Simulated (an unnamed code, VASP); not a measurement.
# Cross-check of TaC (TaC strained to the junction's net) between VASP and the unnamed code

Aim: how closely do two programs agree when they are given the same cell, functional and k mesh? The cell is generated by rule, not measured, and may not be a known phase. The structure shown is the end of the unnamed-code relaxation below.

Method: plane waves, with VASP 6.6.1 beside it; PBE, in the unnamed code.

### Step 1. Starting point

The structure is trigonal, space group R-3m (No. 166). Conventional cell: a = 3.118 Å, b = 3.118 Å, c = 7.835 Å, α = 90.00°, β = 90.00°, γ = 120.00°. Ta has 6 C at 2.22 Å nearest. Nearest to C lie 6 Ta at 2.22 Å. Farther neighbours are not listed.

Coordinates:

```cif
data_structure
_symmetry_space_group_name_H-M 'R-3m:H'
_symmetry_Int_Tables_number 166
_cell_length_a 3.1180
_cell_length_b 3.1180
_cell_length_c 7.8353
_cell_angle_alpha 90.000
_cell_angle_beta 90.000
_cell_angle_gamma 120.000
_cell_volume 65.97
loop_
_atom_site_label
_atom_site_type_symbol
_atom_site_symmetry_multiplicity
_atom_site_Wyckoff_symbol
_atom_site_fract_x
_atom_site_fract_y
_atom_site_fract_z
_atom_site_occupancy
Ta1 Ta 3 a 0.00000 0.00000 0.00000 1
C1 C 3 b 0.33333 0.66667 0.16667 1
```

### Step 2. The unnamed code: relaxation, PBE

The unnamed code runs on its default PAW (the set named soft_2) files.

This run makes the geometry at which the two programs are then compared.

Contents of input.yaml:

```yaml
crystal:
  lattice:
    - [3.118, 0.0, 0.0]
    - [-1.559, 2.700267209, 0.0]
    - [0.0, 0.0, 7.8450426378]
  atoms:
    - { symbol: Ta, position: [0.0, 0.0, 0.0] }
    - { symbol: C, position: [0.3333333333, 0.6666666667, 0.1666666667] }
    - { symbol: Ta, position: [0.6666666667, 0.3333333333, 0.3333333333] }
    - { symbol: C, position: [0.0, 0.0, 0.5] }
    - { symbol: Ta, position: [0.3333333333, 0.6666666667, 0.6666666667] }
    - { symbol: C, position: [0.6666666667, 0.3333333333, 0.8333333333] }
kpoints:
  mp_grid: { grid: [12, 12, 4] }
scf:
  occupations: { method: fermi_dirac, width: 0.1 }
  max_iter: 150
hamiltonian:
  xc: pbe
relax:
  f_tol: 0.01
  max_steps: 40
  cell: { fix: [a, b, angles] }
```

Launch:

```console
> dft run input.yaml --threads 4 --pin off --max-ram 12288MiB --backend cpu --events-out ev --progress --plain --runs-dir out
```

Numbers of over 12 decimals in the logs are rounded to 6 here.

Output:

```text
Engine: dft, x86_64-unknown-linux-gnu
Pseudopotentials: kind: paw
Pseudopotential: Ta, paw, valence charge 13, recommended cutoff 420 eV (normal), Ta.paw
Pseudopotential: C, paw, valence charge 4, recommended cutoff 420 eV (normal), C.paw
Functional definition: PBE
  parameter kappa = 0.804
  parameter beta = 0.066725
  exchange = pbe_x(kappa = kappa, mu = beta*pi^2/3)
  correlation = pbe_c(beta = beta)
Crystal: 6 atoms, lattice volume = 66.051 Å³
Basis set: ecut = 420 eV, 1275 PW (Γ), exchange–correlation on 48×48×108 points (8 copies of the dense FFT grid, shifted against one another)
Bands: 32, of which v1, the nominal top of the filled ones, is band 26 counted from 1 (25 counted from 0)
Symmetry: 36 space group operations
Space group: R-3m (ITA 166), of the structure as read, at distance tolerance 4.0e-5 Å
k-points: 69 of 576
Non-local potential: Ta, projectors of the file, l = 0: 3, l = 1: 2, l = 2: 2, l = 3: 1
Non-local potential: C, projectors of the file, l = 0: 2, l = 1: 2, l = 2: 1
PAW form: soft (Blöchl's): semilocal exchange-correlation on the pseudo side does not see the compensation charge
PAW one-centre angular grid: Ta, 590 points (default); XC on 64 Gauss nodes
PAW one-centre angular grid: C, 110 points (default); XC on 64 Gauss nodes
Initial density: superposition of atomic densities (neutral atoms: chi_scale 0, normalization atom), corrected by the library's trained network
Initial wavefunctions: pseudopotential atomic-orbital guess
Functional: x = pbe(κ = 0.804, μ = 0.219515), c = pbe(β = 0.066725)
SCF iter   1: F=—  HF=-30553.133238 eV  |F-HF|=—  |Δ(HF+E_count)|=         —  Δρ=1.94e-3  dr2=1.66e-3  ethr=1.77e-3  ⟨swp⟩=5.3  Hψ=9016  notcnv=0
preconditioner: auto → Kerker (q_TF=auto, 2.613 Å⁻¹)  [metal: Δε(μ)=0.024 eV  Ē_g=8.443 eV  σ=0.100 eV  W_gap=0.06  n_scr=24 (ndim 8)  ℏωp=23.7 eV  f_vac=0.000  D(μ)=1.80/eV (n_scr^D=4)]
SCF iter   2: F=—  HF=-30553.133038 eV  |F-HF|=—  |Δ(HF+E_count)|=   2.00e-4  Δρ=1.06e-3  dr2=3.45e-4  ethr=3.25e-6  ⟨swp⟩=2.0  Hψ=4487  notcnv=0
SCF iter   3: F=—  HF=-30553.133296 eV  |F-HF|=—  |Δ(HF+E_count)|=   2.58e-4  Δρ=2.70e-4  dr2=2.33e-5  ethr=6.76e-7  ⟨swp⟩=2.0  Hψ=3090  notcnv=0
SCF iter   4: F=—  HF=-30553.133350 eV  |F-HF|=—  |Δ(HF+E_count)|=   5.42e-5  Δρ=5.62e-5  dr2=2.14e-6  ethr=4.57e-8  ⟨swp⟩=2.0  Hψ=2933  notcnv=0
SCF iter   5: F=—  HF=-30553.133350 eV  |F-HF|=—  |Δ(HF+E_count)|=   2.72e-8  Δρ=1.66e-5  dr2=1.17e-7  ethr=4.20e-9  ⟨swp⟩=2.0  Hψ=3126  notcnv=0
SCF iter   6: F=-30553.133350 eV  HF=-30553.133350 eV  |F-HF|=1.93e-9  |Δ(HF+E_count)|=  6.29e-10  Δρ=3.07e-6  dr2=4.26e-9  ethr=1.96e-10  ⟨swp⟩=4.0  Hψ=6894  notcnv=0
SCF 1 converged in 6 iterations: F = -30553.133350 eV  dr2 = 4.26e-9
  greatest PAW one-centre occupation: 0.999 electrons in one spin orbital (limit 2), on the Ta atom at site 4 (counted from 0), in its partial waves of l = 0
relax step   1: F+E_penalty+E_count = -30553.13335020 eV  Δ(F+E_penalty+E_count) = +0.000e0 eV  max|allowed force component| = 3.687e-27 eV/Å  Δτ_max = 0.0000 Å  P = +6.094 GPa  Ω = 66.051 Å³  fix = [a, b, alpha, beta, gamma]  reactions: a +9.510, b +9.510 GPa  (6 SCF iters, dr2 threshold 1.00e-7 eV, accepted)
[...]
relax step   2: F+E_penalty+E_count = -30553.13366476 eV  Δ(F+E_penalty+E_count) = -3.146e-4 eV  max|allowed force component| = 1.543e-26 eV/Å  Δτ_max = 0.0000 Å  P = +6.961 GPa  Ω = 65.887 Å³  energy of the carried Pulay correction = +3.132e-4 eV  fix = [a, b, alpha, beta, gamma]  reactions: a +10.072, b +10.072 GPa  (4 SCF iters, dr2 threshold 6.00e-7 eV, accepted)
[...]
relax step   3: F+E_penalty+E_count = -30553.13369568 eV  Δ(F+E_penalty+E_count) = -3.091e-5 eV  max|allowed force component| = 6.738e-27 eV/Å  Δτ_max = 0.0000 Å  P = +6.527 GPa  Ω = 65.969 Å³  energy of the carried Pulay correction = +1.565e-4 eV  fix = [a, b, alpha, beta, gamma]  reactions: a +9.791, b +9.791 GPa  (3 SCF iters, dr2 threshold 6.00e-7 eV, accepted)
[...]
relax step   4: F+E_penalty+E_count = -30553.13356974 eV  Δ(F+E_penalty+E_count) = +1.259e-4 eV  max|allowed force component| = 1.658e-27 eV/Å  Δτ_max = 0.0000 Å  P = +6.523 GPa  Ω = 65.969 Å³  fix = [a, b, alpha, beta, gamma]  reactions: a +9.789, b +9.789 GPa  stress off target by 7.65e-3 GPa on what of the cell is left free  SCF on the basis re-selected at this cell (its energy is not comparable with the rows above)  (4 SCF iters)
basis re-selected at this cell: Δ(F+E_penalty+E_count) = +1.259e-4 eV, ΔP = -0.004 GPa vs the last step (what re-selecting the basis moved, of the pressure what is left beyond the Pulay correction that the steps carried, after the strain that the cell walked since its last selection, with what the two solves' SCF thresholds leave and, on support functions, any second-order correction that the steps lacked; it is no m [...]
SCF converged after 4 iterations
Free energy (F): -30553.133570 eV
Harris-Foulkes:  -30553.133570 eV  (|F-HF|=0.00e0)
Internal energy: -30553.074489 eV  (E = F + TS)
E sigma→0 (E₀):  -30553.104029 eV
Entropy (-TS):   -0.059081 eV (-9.847 meV/atom)
Fermi energy:    20.132992 eV
--- Per-component energies (eV) ---
  E_band       = -186.939411
  E_kinetic    = 1372.994789
  E_local      = -1647.914084  (includes V_loc(G=0)·N_el)
  E_nonlocal   = 123.352919
  E_hartree    = 561.557582
  E_xc         = -805.054661
  E_vxc        = -798.224421  (∫ρ·V_xc dr)
  E_paw        = -25488.068053  (= ΣΔE_a)
  E_vpaw       = -360.264394  (= ΣTr[D̂ρ^β])
  E_aug_tail   = 0.000520  (compensation charges beyond the density's cutoff)
  E_ewald      = -4669.943501
  E_smearing   = -0.059081  (= −TS)
  E_closure    = 0.000000  (closes the sum)
  Σ components = -30553.133570   (vs F -30553.133570, Δ=0.00e0)
--- Forces (eV/Å), atoms counted from 1 ---
  atom   1  Ta     0.00000000     0.00000000     0.00000000
  atom   2  C      0.00000000    -0.00000000     0.00000000
  atom   3  Ta    -0.00000000    -0.00000000    -0.00000000
  atom   4  C     -0.00000000    -0.00000000     0.00000000
  atom   5  Ta     0.00000000     0.00000000     0.00000000
  atom   6  C     -0.00000000     0.00000000    -0.00000000
  max |Σ_I F_I| component: 1.33e-27 eV/Å
--- Stress (GPa, compression-positive) ---
        9.788744       0.000000      -0.000000
       -0.000000       9.788744      -0.000000
       -0.000000      -0.000000      -0.007648
  P = ⅓ Tr σ = 6.5233 GPa (65.233 kbar)
--- Relaxed structure (3 steps of the walk, 3 accepted, 1 SCFs on fresh bases) ---
  F+E_penalty+E_count = -30553.13356974 eV   max|allowed force component| = 1.658e-27 eV/Å   (the final SCF, on the basis selected at the relaxed cell)
  cell:  # Å, volume = 65.9690 Å³
    - [3.118000, 0, 0]
    - [-1.559000, 2.700267, 0]
    - [0, 0, 7.835327]
  atoms:
    - { symbol: Ta, position: [0, 0, 0] }
    - { symbol: C, position: [0.333333, 0.666667, 0.166667] }
    - { symbol: Ta, position: [0.666667, 0.333333, 0.333333] }
    - { symbol: C, position: [0, 0, 0.5] }
    - { symbol: Ta, position: [0.333333, 0.666667, 0.666667] }
    - { symbol: C, position: [0.666667, 0.333333, 0.833333] }
```

Elapsed: 8.3 s, on 4 threads of Intel Xeon Platinum 8259CL at 2.50GHz (Skylake/Cascade Lake), shared host; peak memory 0.52 GiB.

### Step 3. VASP: single point, PBE

The same cell, functional, mesh and smearing now go to VASP, with its own data sets.

Lines of VASP's logs that name or quote its potential files are left out.

Contents of INCAR:

```
SYSTEM = TaC
PREC = Accurate
ENCUT = 600
EDIFF = 1E-06
NELM = 120
ISMEAR = -1
SIGMA = 0.1
LREAL = .FALSE.
ALGO = Normal
GGA = PE
NBANDS = 28
LASPH = .TRUE.
LORBIT = 11
LWAVE = .FALSE.
LCHARG = .FALSE.
ISIF = 2
GGA_COMPAT = .FALSE.
KPAR = 2
```

Contents of POSCAR:

```
TaC
1.0
    3.1180000000      0.0000000000      0.0000000000
   -1.5590000000      2.7002672090      0.0000000000
    0.0000000000      0.0000000000      7.8353274221
Ta C
3 3
Direct
    0.0000000000      0.0000000000      0.0000000000
    0.6666666667      0.3333333333      0.3333333333
    0.3333333333      0.6666666667      0.6666666667
    0.3333333333      0.6666666667      0.1666666667
    0.0000000000      0.0000000000      0.5000000000
    0.6666666667      0.3333333333      0.8333333333
```

Contents of KPOINTS:

```
Automatic mesh
0
Gamma
12 12 4
0 0 0
```

Potentials, in the order of the species: Ta_pv and C (PBE family, release 64).

Launch:

```console
> mpirun -np 2 vasp_std
```

Output:

```text
[banner, memory and clock lines left out]
running    2 mpi-ranks, on    1 nodes
 distrk:  each k-point on    1 cores,    2 groups
 distr:  one band on    1 cores,    1 groups

 POSCAR found type information on POSCAR TaC
 POSCAR found :  2 types and       6 ions
 LDA part: xc-table for (Slater+PW92), standard interpolation
 POSCAR, INCAR and KPOINTS ok, starting setup
 FFT: planning ... GRIDC
 FFT: planning ... GRID_SOFT
 FFT: planning ... GRID
 WAVECAR not read
 entering main loop
       N       E                     dE             d eps       ncg     rms          rms(c)
DAV:   1     0.414516955858E+03    0.41452E+03   -0.26566E+04  3872   0.184E+03
DAV:   2    -0.522771333918E+02   -0.46679E+03   -0.45566E+03  4428   0.494E+02
DAV:   3    -0.765522559923E+02   -0.24275E+02   -0.23747E+02  4964   0.974E+01
DAV:   4    -0.770053474824E+02   -0.45309E+00   -0.44675E+00  4912   0.125E+01
DAV:   5    -0.770128876061E+02   -0.75401E-02   -0.75120E-02  4984   0.141E+00    0.430E+01
DAV:   6    -0.667554241137E+02    0.10257E+02   -0.59633E+01  4572   0.378E+01    0.174E+01
DAV:   7    -0.666245561453E+02    0.13087E+00   -0.17014E+00  4684   0.738E+00    0.804E+00
DAV:   8    -0.665847035478E+02    0.39853E-01   -0.12065E-01  4536   0.217E+00    0.571E-01
DAV:   9    -0.665817823934E+02    0.29212E-02   -0.33764E-02  4952   0.754E-01    0.216E-01
DAV:  10    -0.665813424619E+02    0.43993E-03   -0.70175E-03  4820   0.510E-01    0.783E-02
DAV:  11    -0.665812540892E+02    0.88373E-04   -0.29806E-04  5032   0.112E-01    0.271E-02
DAV:  12    -0.665812399740E+02    0.14115E-04   -0.11635E-04  4980   0.596E-02    0.108E-02
DAV:  13    -0.665812389711E+02    0.10030E-05   -0.46474E-06  4164   0.135E-02    0.239E-03
DAV:  14    -0.665812388867E+02    0.84356E-07   -0.20600E-07  2652   0.362E-03
   1 F= -.66581239E+02 E0= -.66551672E+02  d E =-.591342E-01
```

Parts of OUTCAR (step 3):

```text
ion  position               nearest neighbor table
   1  0.000  0.000  0.000-   4 2.22   6 2.22   6 2.22   4 2.22   6 2.22   4 2.22   2 3.17   3 3.17
                             3 3.17   2 3.17   2 3.17   3 3.17
   2  0.667  0.333  0.333-   4 2.22   4 2.22   4 2.22   5 2.22   5 2.22   5 2.22   1 3.17   1 3.17
                             1 3.17   3 3.17   3 3.17   3 3.17
   3  0.333  0.667  0.667-   6 2.22   6 2.22   6 2.22   5 2.22   5 2.22   5 2.22   1 3.17   1 3.17
                             1 3.17   2 3.17   2 3.17   2 3.17
   4  0.333  0.667  0.167-   2 2.22   2 2.22   2 2.22   1 2.22   1 2.22   1 2.22
   5  0.000  0.000  0.500-   2 2.22   3 2.22   2 2.22   3 2.22   2 2.22   3 2.22
   6  0.667  0.333  0.833-   3 2.22   3 2.22   3 2.22   1 2.22   1 2.22   1 2.22

  LATTYP: Found a hexagonal cell.
 ALAT       =     3.1180000000
 C/A-ratio  =     2.5129337467

 Subroutine GETGRP returns: Found 12 space group operations
 (whereof 12 operations were pure point group operations)

The static configuration has the point symmetry D_3d.

 Found     69 irreducible k-points:

   k-points           NKPTS =     69   k-points in BZ     NKDIM =     69   number of bands    NBANDS=     28

   dimension x,y,z NGX =    28 NGY =   28 NGZ =   64
   dimension x,y,z NGXF=    56 NGYF=   56 NGZF=  128

   ENCUT  =  600.0 eV  44.10 Ry    6.64 a.u.   6.23  6.23 15.65*2*pi/ulx,y,z

   NELECT =      45.0000    total number of electrons

 k-points in reciprocal lattice and weights: Automatic mesh
   0.00000000  0.00000000  0.00000000       0.002
   0.08333333  0.00000000  0.00000000       0.010
   0.16666667  0.00000000  0.00000000       0.010
   0.25000000  0.00000000  0.00000000       0.010
   0.33333333  0.00000000  0.00000000       0.010
   0.41666667  0.00000000  0.00000000       0.010
   0.50000000  0.00000000  0.00000000       0.005
   0.08333333  0.08333333  0.00000000       0.010
   0.16666667  0.08333333  0.00000000       0.021
[...]
0.33333333  0.25000000  0.50000000       0.021
   0.33333333  0.33333333  0.50000000       0.003

 average (electrostatic) potential at core
       1 -35.1858       2 -35.1858       3 -35.1858       4 -46.6387       5 -46.6387
       6 -46.6387

 E-fermi :   8.4452

 k-point     1 :       0.0000    0.0000    0.0000
  band No.  band energies     occupation
    ...
     20       7.2279      1.99999
     21       7.2279      1.99999
     22       7.8334      1.99561
     23       8.0391      1.96615
     24       8.0391      1.96615
     25       9.1224      0.00229
     26       9.1224      0.00229
     27       9.8790      0.00000
     28       9.8790      0.00000

 k-point     2 :       0.0833    0.0000    0.0000
  band No.  band energies     occupation
    ...
     20       6.5345      2.00000
     21       6.7753      2.00000
     22       7.0970      2.00000
     23       8.0037      1.97611
     24       8.4865      0.79640
     25       8.9077      0.01943
     26       9.4359      0.00010
     27       9.9466      0.00000
     28       9.9633      0.00000

 k-point     3 :       0.1667    0.0000    0.0000
  band No.  band energies     occupation
    ...
     20       5.4111      2.00000
     21       5.8828      2.00000
     22       7.2838      1.99998
     23       7.9218      1.98940
     24       8.5063      0.70410
     25       9.1112      0.00256
     26       9.3165      0.00033
     27      10.6248      0.00000
     28      11.0680      0.00000

  Total        4.2925721      4.2925721      0.2673869      0.0000000     -0.0000000      0.0000000
  in kB      104.2529082    104.2529082      6.4939756      0.0000000     -0.0000000      0.0000000
  external PRESSURE =      71.6665973 kB  Pullay stress =       0.0000000 kB

  energy-cutoff  :      600.00
  volume of cell :       65.97
      direct lattice vectors                 reciprocal lattice vectors
     3.118000000  0.000000000  0.000000000     0.320718409  0.185166860  0.000000000
    -1.559000000  2.700267209  0.000000000     0.000000000  0.370333720  0.000000000
     0.000000000  0.000000000  7.835327422     0.000000000  0.000000000  0.127627085

 POSITION                                       TOTAL-FORCE (eV/Angst)
 -----------------------------------------------------------------------------------
      0.00000      0.00000      0.00000         0.000000      0.000000     -0.000000
      1.55900      0.90009      2.61178         0.000000      0.000000     -0.000000
     -0.00000      1.80018      5.22355        -0.000000     -0.000000     -0.000000
     -0.00000      1.80018      1.30589        -0.000000     -0.000000      0.000000
      0.00000      0.00000      3.91766         0.000000      0.000000     -0.000000
      1.55900      0.90009      6.52944        -0.000000      0.000000     -0.000000
 -----------------------------------------------------------------------------------
    total drift:                               -0.000000      0.000000      0.000000

  FREE ENERGIE OF THE ION-ELECTRON SYSTEM (eV)
  ---------------------------------------------------
  free  energy   TOTEN  =       -66.5812388867 eV

  energy  without entropy=      -66.5221047300  energy(sigma->0) =      -66.55167181

 total charge
# of ion       s       p       d       tot
------------------------------------------
    1        0.304   6.276   2.395   8.975
    2        0.304   6.276   2.395   8.975
    3        0.304   6.276   2.395   8.975
    4        0.865   1.590   0.000   2.455
    5        0.865   1.590   0.000   2.455
    6        0.865   1.590   0.000   2.455
--------------------------------------------------
tot          3.505  23.599   7.186  34.290

[... 3 further parts left out ...]
```

The run ends at a pressure of 7.17 GPa.

### Step 4. Side by side

Known differences besides the potentials themselves: the data sets hold 51 valence electrons in the unnamed code (on its default PAW (the set named soft_2) files) and 45 in VASP; the cutoff is 420 eV in the unnamed code and 600 eV in VASP; the unnamed code's pressure holds a Pulay correction, VASP's none. Total energies have different zeros and are not compared.

Compared:

| quantity | unnamed code | VASP | difference |
| --- | --- | --- | --- |
| pressure (GPa) | 6.52 | 7.17 | -0.64 |

### Step 5. Summary of results

```yaml
difference_in_pressure_single_point_pbe: -0.64 GPa
```

In words: The difference in pressure is -0.64 GPa (single point, PBE), within the 1 GPa picked in this series as the mark of a large difference. The data sets hold unlike numbers of valence electrons (51 in the unnamed code and 45 in VASP), so part of the differences may come from the potentials. How closely two codes agree says nothing of how well the functional describes the real material.

[Lines on the potential files, build, host, timing and source positions are cut from VASP's logs without a mark.]

[Logs are printed without paths, hosts, clocks, repeated set-up lines and the standing remarks that a program may print on its own settings, such as how far it seeks lower states.]

[Hosts, paths, dates, database ids (printed as entryN), source tags and the programs' standing remarks are cut or masked in the printed files.]

[VASP runs that did not converge can be left out without a line of their own.]
